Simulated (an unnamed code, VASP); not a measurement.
## Al26MoN27 (Mo_Al): VASP beside the unnamed code

Wanted: the spread between two codes on one cell, functional and k mesh. Of the first pair: The structure shown is the start of the unnamed-code relaxation below; VASP solves that cell, so the two are compared at the walk's first step.

Method: plane waves, with VASP 6.6.1 beside it; r2SCAN, in the unnamed code.

### 1. The starting structure

The cell holds 54 atoms: 26 Al, 27 N and 1 Mo. Its edges and angles: a = 9.269 Å, b = 9.269 Å, c = 9.269 Å, α = 60.0°, β = 60.0°, γ = 60.0°. It derives from AlN (AlN (F-43m)). Nearest the centre at fractional (0.333, 0.667, 0.667): Mo54 at 0.05 Å, N44 at 1.85 Å, N43 at 1.85 Å, N41 at 1.88 Å, N35 at 1.92 Å, Al23 at 3.05 Å, Al17 at 3.05 Å, Al16 at 3.05 Å. The cell carries charge −1.

As a file:

```cif
data_structure
_symmetry_space_group_name_H-M 'P 1'
_symmetry_Int_Tables_number 1
_cell_length_a 9.2690
_cell_length_b 9.2690
_cell_length_c 9.2690
_cell_angle_alpha 60.000
_cell_angle_beta 60.000
_cell_angle_gamma 60.000
_cell_volume 563.10
loop_
_atom_site_label
_atom_site_type_symbol
_atom_site_fract_x
_atom_site_fract_y
_atom_site_fract_z
_atom_site_occupancy
Al1 Al 0.99786 0.00310 0.99485 1
Al2 Al 0.99710 0.99734 0.33981 1
Al3 Al 0.00438 0.00227 0.66092 1
Al4 Al 0.99511 0.33217 0.00573 1
Al5 Al 0.99717 0.33989 0.33113 1
Al6 Al 0.99413 0.33706 0.66580 1
Al7 Al 0.00024 0.66312 0.00613 1
Al8 Al 0.00600 0.66721 0.32954 1
Al9 Al 0.99706 0.66358 0.67299 1
Al10 Al 0.32895 0.00202 0.00519 1
Al11 Al 0.33909 0.99596 0.33057 1
Al12 Al 0.33096 0.99520 0.67163 1
Al13 Al 0.33920 0.33422 0.99684 1
Al14 Al 0.33212 0.33986 0.33061 1
Al15 Al 0.33230 0.32770 0.67125 1
Al16 Al 0.33326 0.66239 0.99827 1
Al17 Al 0.32958 0.67006 0.33755 1
Al18 Al 0.67281 0.99600 0.99790 1
Al19 Al 0.66918 0.99869 0.32776 1
Al20 Al 0.67272 0.99606 0.66423 1
Al21 Al 0.67108 0.33599 0.99463 1
Al22 Al 0.67189 0.32912 0.33031 1
Al23 Al 0.66036 0.33634 0.66691 1
Al24 Al 0.66389 0.67232 0.00124 1
Al25 Al 0.67217 0.66202 0.33118 1
Al26 Al 0.66965 0.66012 0.66872 1
N27 N 0.08928 0.08294 0.08246 1
N28 N 0.07761 0.08341 0.41730 1
N29 N 0.08919 0.07857 0.74890 1
N30 N 0.08035 0.42308 0.08056 1
N31 N 0.07733 0.42012 0.41981 1
N32 N 0.08144 0.41745 0.74539 1
N33 N 0.08788 0.75179 0.08284 1
N34 N 0.08279 0.74487 0.41673 1
N35 N 0.07976 0.75480 0.75268 1
N36 N 0.41441 0.07993 0.08259 1
N37 N 0.41525 0.08258 0.42291 1
N38 N 0.42227 0.08144 0.74529 1
N39 N 0.42318 0.41355 0.08197 1
N40 N 0.41128 0.41496 0.42098 1
N41 N 0.42088 0.41790 0.74381 1
N42 N 0.41761 0.75573 0.08107 1
N43 N 0.41188 0.74796 0.42205 1
N44 N 0.41234 0.74918 0.74900 1
N45 N 0.74950 0.08968 0.07989 1
N46 N 0.74959 0.07768 0.42165 1
N47 N 0.75614 0.07902 0.74874 1
N48 N 0.74708 0.41812 0.07925 1
N49 N 0.75083 0.42162 0.41662 1
N50 N 0.74504 0.41614 0.75577 1
N51 N 0.74665 0.75079 0.07997 1
N52 N 0.74358 0.75145 0.42027 1
N53 N 0.74617 0.74785 0.75624 1
Mo54 Mo 0.33746 0.67003 0.66198 1
```

### 2. The unnamed code: relaxation, r2SCAN

The unnamed code runs on its PAW soft_1 files.

The two programs are compared at the cell with which this relaxation starts, whose forces are those of its first step.

Input file input.yaml:

```yaml
crystal:
  lattice:
    - [0.0, 6.55418986, 6.55418986]
    - [6.55418986, 0.0, 6.55418986]
    - [6.55418986, 6.55418986, 0.0]
  atoms:
    - { symbol: Al, position: [0.0, 0.0, 0.0] }
    - { symbol: "N", position: [0.08333333, 0.08333333, 0.08333333] }
    - { symbol: Al, position: [0.0, 0.0, 0.33333333] }
    - { symbol: "N", position: [0.08333333, 0.08333333, 0.41666667] }
    - { symbol: Al, position: [0.0, 0.0, 0.66666667] }
    - { symbol: "N", position: [0.08333333, 0.08333333, 0.75] }
    - { symbol: Al, position: [0.0, 0.33333333, 0.0] }
    - { symbol: "N", position: [0.08333333, 0.41666667, 0.08333333] }
    - { symbol: Al, position: [0.0, 0.33333333, 0.33333333] }
    - { symbol: "N", position: [0.08333333, 0.41666667, 0.41666667] }
    - { symbol: Al, position: [0.0, 0.33333333, 0.66666667] }
    - { symbol: "N", position: [0.08333333, 0.41666667, 0.75] }
    - { symbol: Al, position: [0.0, 0.66666667, 0.0] }
    - { symbol: "N", position: [0.08333333, 0.75, 0.08333333] }
    - { symbol: Al, position: [0.0, 0.66666667, 0.33333333] }
    - { symbol: "N", position: [0.08333333, 0.75, 0.41666667] }
    - { symbol: Al, position: [0.0, 0.66666667, 0.66666667] }
    - { symbol: "N", position: [0.08333333, 0.75, 0.75] }
    - { symbol: Al, position: [0.33333333, 0.0, 0.0] }
    - { symbol: "N", position: [0.41666667, 0.08333333, 0.08333333] }
    - { symbol: Al, position: [0.33333333, 0.0, 0.33333333] }
    - { symbol: "N", position: [0.41666667, 0.08333333, 0.41666667] }
    - { symbol: Al, position: [0.33333333, 0.0, 0.66666667] }
    - { symbol: "N", position: [0.41666667, 0.08333333, 0.75] }
    - { symbol: Al, position: [0.33333333, 0.33333333, 0.0] }
    - { symbol: "N", position: [0.41666667, 0.41666667, 0.08333333] }
    - { symbol: Al, position: [0.33333333, 0.33333333, 0.33333333] }
    - { symbol: "N", position: [0.41666667, 0.41666667, 0.41666667] }
    - { symbol: Al, position: [0.33333333, 0.33333333, 0.66666667] }
    - { symbol: "N", position: [0.41666667, 0.41666667, 0.75] }
    - { symbol: Al, position: [0.33333333, 0.66666667, 0.0] }
    - { symbol: "N", position: [0.41666667, 0.75, 0.08333333] }
    - { symbol: Al, position: [0.33333333, 0.66666667, 0.33333333] }
    - { symbol: "N", position: [0.41666667, 0.75, 0.41666667] }
    - { symbol: Mo, position: [0.33333333, 0.66666667, 0.66666667], spin: 2.0 }
    - { symbol: "N", position: [0.41666667, 0.75, 0.75] }
    - { symbol: Al, position: [0.66666667, 0.0, 0.0] }
    - { symbol: "N", position: [0.75, 0.08333333, 0.08333333] }
    - { symbol: Al, position: [0.66666667, 0.0, 0.33333333] }
    - { symbol: "N", position: [0.75, 0.08333333, 0.41666667] }
    - { symbol: Al, position: [0.66666667, 0.0, 0.66666667] }
    - { symbol: "N", position: [0.75, 0.08333333, 0.75] }
    - { symbol: Al, position: [0.66666667, 0.33333333, 0.0] }
    - { symbol: "N", position: [0.75, 0.41666667, 0.08333333] }
    - { symbol: Al, position: [0.66666667, 0.33333333, 0.33333333] }
    - { symbol: "N", position: [0.75, 0.41666667, 0.41666667] }
    - { symbol: Al, position: [0.66666667, 0.33333333, 0.66666667] }
    - { symbol: "N", position: [0.75, 0.41666667, 0.75] }
    - { symbol: Al, position: [0.66666667, 0.66666667, 0.0] }
    - { symbol: "N", position: [0.75, 0.75, 0.08333333] }
    - { symbol: Al, position: [0.66666667, 0.66666667, 0.33333333] }
    - { symbol: "N", position: [0.75, 0.75, 0.41666667] }
    - { symbol: Al, position: [0.66666667, 0.66666667, 0.66666667] }
    - { symbol: "N", position: [0.75, 0.75, 0.75] }
  host:
    repeats: [3, 3, 3]
    atoms:
      - { symbol: Al, position: [0.0, 0.0, 0.0] }
      - { symbol: "N", position: [0.25, 0.25, 0.25] }
total_charge: -1
basis:
  ecutwfc: 500
  xc_grid: 2
hamiltonian:
  xc: r2scan
  pseudopotentials: { kind: paw, paw: { folder: soft_1 } }
kpoints:
  mp_grid: { grid: [1, 1, 1], shift: [0.25, 0.25, 0.25] }
magnetization:
  spin_polarized: true
  initial_magnetization: 2
  spin_locking: { lock_magnetization: hard }
scf:
  occupations: { method: fixed }
  max_iter: 60
output:
  forces: true
  charged_corrections:
    epsilon: 4.64
    static_epsilon: 8.51
    defect_position: [0.333333, 0.666667, 0.666667]
relax:
  f_tol: 0.02
  max_steps: 80
  random_displacement: { amplitude: 0.05, seed: 8514 }
checkpoint:
  write: "../qm1_M2.relax.run"
  compress: false
  write_wavefunctions: true
  write_every: 100000
```

Started as:

```bash
$ dft run input.yaml --threads 4 --pin off --max-ram 7536MiB --backend cpu --events-out ev --progress --plain --runs-dir out
```

Numbers of over 12 decimals in the logs are rounded to 6 here.

Log:

```text
Warning: This run holds its total moment fixed (magnetization.spin_locking.lock_magnetization: hard) and mixes its density by anderson or broyden (scf.mixing.algorithm, typed or taken by auto). Slabs with a fixed moment have converged under broyden above another state at the same moment, at the default mixing steps and at smaller ones, and under scf.lower_state_search: standard, light or off a state that such a mixer [...]
Engine: dft, aarch64-unknown-linux-gnu
Pseudopotentials: kind: paw
Pseudopotential: Al, paw, valence charge 3, recommended cutoff 500 eV (meta_gga), soft_1/Al.paw
Pseudopotential: N, paw, valence charge 5, recommended cutoff 500 eV (meta_gga), soft_1/N.paw
Pseudopotential: Mo, paw, valence charge 14, recommended cutoff 500 eV (meta_gga), soft_1/Mo.paw
Functional definition: r2SCAN
  parameter k0 = 0.174
  parameter k1 = 0.065
  parameter a1 = 4.9479
  exchange = r2scan_x(k0 = k0, k1 = k1, a1 = a1)
  correlation = r2scan_c
Crystal: 54 atoms, lattice volume = 563.102 Å³
Basis set: ecut = 500 eV, 14331 PW (Γ), exchange–correlation on 144×144×144 points (8 copies of the dense FFT grid, shifted against one another)
Bands: 169, of which v1, the nominal top of the filled ones, is band 114 counted from 1 (113 counted from 0)
Symmetry: 1 space group operations
k-points: 1
Non-local potential: Al, projectors of the file, l = 0: 2, l = 1: 2, l = 2: 1
Non-local potential: N, projectors of the file, l = 0: 2, l = 1: 2, l = 2: 1
Non-local potential: Mo, projectors of the file, l = 0: 3, l = 1: 2, l = 2: 2, l = 3: 1
PAW form: soft (Blöchl's): semilocal exchange-correlation on the pseudo side does not see the compensation charge
PAW frozen core: Al, regenerated for the run's functional (the file was generated under x = pbe(κ = 0.804, μ = 0.219515), c = pbe(β = 0.066725))
PAW frozen core: N, regenerated for the run's functional (the file was generated under x = pbe(κ = 0.804, μ = 0.219515), c = pbe(β = 0.066725))
PAW frozen core: Mo, regenerated for the run's functional (the file was generated under x = pbe(κ = 0.804, μ = 0.219515), c = pbe(β = 0.066725))
PAW one-centre angular grid: Al, 302 points (default); XC on 160 Gauss nodes
PAW one-centre angular grid: N, 302 points (default); XC on 160 Gauss nodes
PAW one-centre angular grid: Mo, 590 points (default); XC on 160 Gauss nodes
Initial density: superposition of atomic densities (chi_scale 0.1, normalization cell, long waves kept (reshape's long-wave potential 0.04 eV rms))
Starting moments: Σ|m| = 2 μB on 1 of 54 sites
Initial wavefunctions: pseudopotential atomic-orbital guess
Functional: x = r2scan, c = r2scan; τ floored in thin density (d = 2e-4 eV/Å³)
SCF iter   1: F=—  HF=-29499.903526 eV  |F-HF|=—  |Δ(HF+E_count)|=         —  Δρ=7.17e-2 (↑7.17e-2 ↓6.75e-2)  dr2=1.40e2  dr2_τ=3.88e0  dr2_m=8.41e-1  M=2.000 μB ∫|m|=2.123 μB  β_m=1.20  ethr=3.10e-3  ⟨swp⟩=5.0  Hψ=1098  notcnv=0  defer=101
preconditioner: auto → Resta (q_TF=auto, 2.347 Å⁻¹)  ε∞=3.4  [insulator: Δε(μ)=0.184 eV  Ē_g=14.973 eV  n_scr=112 (ndim 8)  ℏωp=23.2 eV  f_vac=0.000  ε∞_Penn≈3.4]
spin=Collinear: Resta preconditioning applied to the charge; magnetization (m = ρ↑ − ρ↓) channel mixes plain (no charge-response kernel on spin).
SCF iter   2: F=—  HF=-29475.210697 eV  |F-HF|=—  |Δ(HF+E_count)|=    2.47e1  Δρ=3.60e-2 (↑3.60e-2 ↓3.47e-2)  dr2=3.47e1  dr2_τ=5.88e-1  dr2_m=1.88e-1  M=2.000 μB ∫|m|=2.147 μB  β_m=1.20  ethr=3.10e-3  ⟨swp⟩=3.0  Hψ=599  notcnv=0  defer=104  κ⁻¹=1.0e0(r=1)
SCF iter   3: F=—  HF=-29471.858130 eV  |F-HF|=—  |Δ(HF+E_count)|=    3.35e0  Δρ=2.10e-2 (↑2.10e-2 ↓2.07e-2)  dr2=8.90e0  dr2_τ=1.06e-1  dr2_m=3.23e-2  M=2.000 μB ∫|m|=2.344 μB  β_m=1.20  ethr=3.10e-3  ⟨swp⟩=3.0  Hψ=599  notcnv=0  defer=101  κ⁻¹=1.6e-1(r=2)
SCF iter   4: F=—  HF=-29472.262061 eV  |F-HF|=—  |Δ(HF+E_count)|=   4.04e-1  Δρ=1.31e-2 (↑1.31e-2 ↓1.31e-2)  dr2=2.04e0  dr2_τ=2.85e-2  dr2_m=4.45e-3  M=2.000 μB ∫|m|=2.576 μB  β_m=1.20  ethr=3.10e-3  ⟨swp⟩=2.0  Hψ=432  notcnv=0  defer=103  κ⁻¹=7.2e-3(r=3)
SCF iter   5: F=—  HF=-29472.481219 eV  |F-HF|=—  |Δ(HF+E_count)|=   2.19e-1  Δρ=5.99e-3 (↑5.98e-3 ↓5.99e-3)  dr2=4.41e-1  dr2_τ=7.67e-3  dr2_m=3.45e-3  M=2.000 μB ∫|m|=2.659 μB  β_m=1.20  ethr=8.96e-4  ⟨swp⟩=2.0  Hψ=306  notcnv=0  defer=106  κ⁻¹=2.9e-3(r=4)
[...]
atom  49  Al     0.00420673     0.00411687     0.00199483
  atom  50  N      0.00035171    -0.00079531    -0.00382611
  atom  51  Al    -0.00266215    -0.00262333    -0.00001986
  atom  52  N      0.00336846    -0.00038641    -0.00930259
  atom  53  Al     0.00348690    -0.00119866    -0.00371168
  atom  54  N      0.00004304     0.00015576    -0.00261937
  max |Σ_I F_I| component: 5.37e-3 eV/Å
--- Charged-cell corrections in eV (Makov–Payne, q = -1.000 e, ε = 8.510) ---
  F (periodic)     = -29476.454244  (uncorrected; the corrections below are reported, never added to it)
  E_corr1          = +0.295917  (monopole, q²α_M/2εL)
  F Makov-Payne    = -29476.158328  (F + E_corr1; no measured alignment; for a localised charge, not one spread in a band: unchecked)
  no potential alignment in this run, which stands beside a crystal: run the host's input off dft write-host-input, and read the two finished runs by dft place-levels (neither reads a slab, a wire or a sheet, whose cell leaves a vacuum)
--- Band table (eV) ---
  k-point 0 ↑: bands = [... 110 lower, 6.9613, 6.9874, 9.6754, 9.7192, 10.1199, 11.2714, 11.5714, 12.2494, ... 51 higher]
  k-point 0 ↓: bands = [... 110 lower, 6.9988, 7.0435, 10.4482, 11.4490, 11.6730, 11.9090, 11.9820, 12.2798, ... 51 higher]
--- Relaxed structure (10 steps of the walk, 9 accepted, 0 SCFs on fresh bases) ---
  F+E_penalty+E_count = -29476.45424447 eV   max|allowed force component| = 1.593e-2 eV/Å
  atoms:
    - { symbol: Al, position: [-0.00041245, -0.000115598, -0.000434825] }
    - { symbol: N, position: [0.083478, 0.083976, 0.082003] }
    - { symbol: Al, position: [-0.000233525, 0.000194898, 0.332209] }
    - { symbol: N, position: [0.081613, 0.086438, 0.414429] }
    - { symbol: Al, position: [-0.00273589, 0.00414365, 0.662847] }
    - { symbol: N, position: [0.084186, 0.083652, 0.748499] }
    - { symbol: Al, position: [-0.000233983, 0.333594, -0.000399853] }
    - { symbol: N, position: [0.080985, 0.415520, 0.084585] }
    - { symbol: Al, position: [-0.0014764, 0.334717, 0.331300] }
    - { symbol: N, position: [0.082880, 0.417404, 0.415914] }
    - { symbol: Al, position: [0.00055134, 0.333417, 0.665897] }
    - { symbol: N, position: [0.084598, 0.417538, 0.748610] }
    - { symbol: Al, position: [0.00536573, 0.666149, -0.00450059] }
    - { symbol: N, position: [0.080704, 0.752607, 0.084756] }
    - { symbol: Al, position: [-0.00167604, 0.668309, 0.331388] }
    - { symbol: N, position: [0.081889, 0.750549, 0.414487] }
    - { symbol: Al, position: [-0.0025997, 0.668904, 0.662677] }
    - { symbol: N, position: [0.066320, 0.760687, 0.746112] }
    - { symbol: Al, position: [0.334108, -0.00161693, 0.00103221] }
    - { symbol: N, position: [0.415942, 0.085027, 0.083281] }
    - { symbol: Al, position: [0.331620, 0.000216532, 0.331745] }
    - { symbol: N, position: [0.415960, 0.083548, 0.416857] }
    - { symbol: Al, position: [0.333936, 0.00445126, 0.665253] }
    - { symbol: N, position: [0.417211, 0.082442, 0.750645] }
    - { symbol: Al, position: [0.330594, 0.336509, 0.00237436] }
    - { symbol: N, position: [0.419805, 0.412638, 0.087940] }
    - { symbol: Al, position: [0.333407, 0.332513, 0.334176] }
    - { symbol: N, position: [0.416128, 0.416904, 0.416940] }
    - { symbol: Al, position: [0.334396, 0.328666, 0.665198] }
    - { symbol: N, position: [0.427259, 0.387746, 0.757814] }
    - { symbol: Al, position: [0.330450, 0.663341, 0.00178167] }
    - { symbol: N, position: [0.416014, 0.748570, 0.082984] }
    - { symbol: Al, position: [0.331865, 0.668730, 0.331468] }
    - { symbol: N, position: [0.414871, 0.758320, 0.400881] }
    - { symbol: Mo, position: [0.336903, 0.648034, 0.698662] }
    - { symbol: N, position: [0.426087, 0.760933, 0.757235] }
    - { symbol: Al, position: [0.666281, -0.00148497, 0.000442556] }
    - { symbol: N, position: [0.750373, 0.083623, 0.082723] }
    - { symbol: Al, position: [0.666316, 9.919524788393197e-5, 0.332234] }
    - { symbol: N, position: [0.749345, 0.083842, 0.416377] }
    - { symbol: Al, position: [0.667338, -0.00100735, 0.666919] }
    - { symbol: N, position: [0.750086, 0.084169, 0.749835] }
    - { symbol: Al, position: [0.667324, 0.332415, 0.000480464] }
    - { symbol: N, position: [0.750458, 0.416773, 0.082646] }
    - { symbol: Al, position: [0.666469, 0.333864, 0.332304] }
    - { symbol: N, position: [0.751265, 0.415945, 0.414235] }
    - { symbol: Al, position: [0.670348, 0.334326, 0.662336] }
    - { symbol: N, position: [0.752143, 0.415203, 0.750901] }
    - { symbol: Al, position: [0.666131, 0.667270, 0.000180378] }
    - { symbol: N, position: [0.751629, 0.748631, 0.084359] }
    - { symbol: Al, position: [0.658969, 0.666780, 0.339940] }
    - { symbol: N, position: [0.751080, 0.752142, 0.414103] }
    - { symbol: Al, position: [0.669553, 0.666126, 0.662356] }
    - { symbol: N, position: [0.750158, 0.749104, 0.749405] }
```

Run time: 3.9 min. Hardware: 4 threads of Arm Neoverse V1, shared host; peak memory 1.9 GiB.

[end of part 1 of 2]

[Lines on the potential files, build, host, timing and source positions are cut from VASP's logs without a mark.]

[Logs are printed without paths, hosts, clocks, repeated set-up lines and the standing remarks that a program may print on its own settings, such as how far it seeks lower states.]

[Hosts, paths, dates, database ids (printed as entryN), source tags and the programs' standing remarks are cut or masked in the printed files.]

[VASP runs that did not converge can be left out without a line of their own.]
